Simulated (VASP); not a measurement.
Computed with PBE GGA, VASP's PBE PAW potentials (set 64) (plane waves; VASP).

Input for VASP

### INCAR
```
! general
SYSTEM  = Sc
PREC    = Accurate
ENCUT   = 480   ! plane-wave cut-off (eV)
LREAL   = F   ! projection in real space or not
LASPH   = T   ! aspherical one-centre terms

! electronic loop
EDIFF   = 1E-7   ! SCF stop (eV)
NELM    = 100
ALGO    = Normal   ! blocked Davidson
LMAXMIX = 4   ! l cut-off of mixed one-centre charges

! smearing
ISMEAR  = 1   ! Methfessel-Paxton
SIGMA   = 0.1

! functional
GGA     = PE

! ions
ISIF    = 2   ! forces and stress, cell fixed

! output
LWAVE   = F
LCHARG  = F
```

**POSCAR**
```
Sc
1
    1.6585090230    -2.8151693694     0.0000000000
    1.6585090230     2.8151693694     0.0000000000
    0.0000000000     0.0000000000     5.1621778764
Sc
2
Direct
  0.3333330000   0.6666670000   0.2500000000
  0.6666670000   0.3333330000   0.7500000000
```

File KPOINTS:
```
Automatic
0
gamma
  12 12 8
```

POTCAR, in this order: Sc_sv (PBE.64 set). Program: vasp_std.

Output

### OSZICAR
```
       N       E                     dE             d eps       ncg     rms          rms(c)
DAV:   1     0.378094675077E+03    0.37809E+03   -0.10726E+04  6474   0.147E+03
DAV:   2     0.841380558136E+01   -0.36968E+03   -0.36442E+03  8790   0.664E+02
DAV:   3    -0.135114619584E+02   -0.21925E+02   -0.21286E+02 10761   0.186E+02
DAV:   4    -0.138361053281E+02   -0.32464E+00   -0.32155E+00  9785   0.220E+01
DAV:   5    -0.138422995708E+02   -0.61942E-02   -0.61900E-02 10850   0.286E+00    0.774E+00
DAV:   6    -0.126552725626E+02    0.11870E+01   -0.27633E+00  8060   0.219E+01    0.233E+00
DAV:   7    -0.125016651317E+02    0.15361E+00   -0.68558E-01  8410   0.992E+00    0.850E-01
DAV:   8    -0.124918066165E+02    0.98585E-02   -0.26506E-02  8921   0.243E+00    0.233E-01
DAV:   9    -0.124905171926E+02    0.12894E-02   -0.71770E-03  8382   0.105E+00    0.202E-02
DAV:  10    -0.124905330467E+02   -0.15854E-04   -0.12074E-04 10945   0.172E-01    0.831E-03
DAV:  11    -0.124905282841E+02    0.47625E-05   -0.34265E-06 10184   0.273E-02    0.203E-03
DAV:  12    -0.124905303025E+02   -0.20183E-05   -0.40301E-07  7329   0.883E-03    0.103E-03
DAV:  13    -0.124905299068E+02    0.39570E-06   -0.34105E-08  4541   0.380E-03    0.223E-04
DAV:  14    -0.124905298781E+02    0.28658E-07   -0.13042E-08  4233   0.293E-03
   1 F= -.12490530E+02 E0= -.12490952E+02  d E =0.126632E-02
```

**OUTCAR**
```
------------------------ aborting loop because EDIFF is reached ----------------------------------------
  FORCE on cell =-STRESS in cart. coord.  units (eV):
  Direction    XX          YY          ZZ          XY          YZ          ZX
  --------------------------------------------------------------------------------------
  Total        0.2109275      0.6962140      0.1971740      0.0000000     -0.0000000      0.0000000
  in kB        7.0106539     23.1402489      6.5535249      0.0000000     -0.0000000      0.0000000
  external PRESSURE =      12.2348093 kB  Pullay stress =       0.0000000 kB
  volume of cell :       48.20
      direct lattice vectors                 reciprocal lattice vectors
     1.658509023 -2.815169369  0.000000000     0.301475598 -0.177609207  0.000000000
     1.658509023  2.815169369  0.000000000     0.301475598  0.177609207  0.000000000
     0.000000000  0.000000000  5.162177876     0.000000000  0.000000000  0.193716688
 POSITION                                       TOTAL-FORCE (eV/Angst)
 -----------------------------------------------------------------------------------
      1.65851      0.93839      1.29054         0.000000      0.033553     -0.000000
      1.65851     -0.93839      3.87163         0.000000     -0.033553      0.000000
 -----------------------------------------------------------------------------------
    total drift:                               -0.000000     -0.000000      0.000000
  FREE ENERGIE OF THE ION-ELECTRON SYSTEM (eV)
  ---------------------------------------------------
  free  energy   TOTEN  =       -12.4905298781 eV

  energy  without entropy=      -12.4917961932  energy(sigma->0) =      -12.49095198
```
(Selected blocks of OUTCAR.)

The compound is Sc in the hcp structure. This cell was strained or had an atom moved on purpose.
